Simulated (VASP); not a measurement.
A convergence study with VASP on Sn (diamond): one setting is varied, all else stays as given below, so the limit is that of these other settings. Each run relaxes cell and ions from the cell shown. The basis is that of the starting cell, so low cut-offs carry a Pulay error.

```yaml
crystal:
  lattice:
    - [0.00000, 3.24450, 3.24450]
    - [3.24450, 0.00000, 3.24450]
    - [3.24450, 3.24450, 0.00000]
  atoms:
    - { symbol: Sn, position: [0.00000, 0.00000, 0.00000] }
    - { symbol: Sn, position: [0.25000, 0.25000, 0.25000] }
```

Computed with PBEsol GGA, VASP's PBE PAW potentials (set 64) (plane waves; VASP). The tightest run used: 700 eV cut-off, 6×6×6 Γ-centred mesh, Gaussian smearing of 0.050 eV, potentials Sn_d.

**Question.** The settings run are ENCUT = 200; ENCUT = 250; ENCUT = 300; ENCUT = 350; ENCUT = 400; ENCUT = 450; ENCUT = 500; ENCUT = 550; ENCUT = 600; ENCUT = 650; ENCUT = 700. From which on does the relaxed volume stay within 0.05 Å³/atom of the tightest run?

**Answer.** From ENCUT = 450 on: it is off by 0.005 there and by no more than 0.05 in any finer run, while ENCUT = 400 is off by 0.063.
```csv
setting,relaxed volume (Å³/atom),E (eV/atom),plane waves,difference judged (Å³/atom)
ENCUT = 200,30.852,-4.2417,447,4.144
ENCUT = 250,34.767,-4.2145,624,0.230
ENCUT = 300,34.719,-4.2136,821,0.277
ENCUT = 350,34.700,-4.2123,1032,0.296
ENCUT = 400,34.933,-4.2146,1258,0.063
ENCUT = 450,35.001,-4.2151,1492,0.005
ENCUT = 500,34.963,-4.2148,1759,0.033
ENCUT = 550,34.956,-4.2150,2012,0.040
ENCUT = 600,34.982,-4.2154,2301,0.014
ENCUT = 650,34.998,-4.2155,2637,0.002
ENCUT = 700,34.996,-4.2155,2894,0.000
```

Left out are rungs that failed or repeat a setting and relaxations that didn't move; long series are thinned to 24 rows.

The compound is Sn in the diamond structure, grey tin, stable below 13 °C.
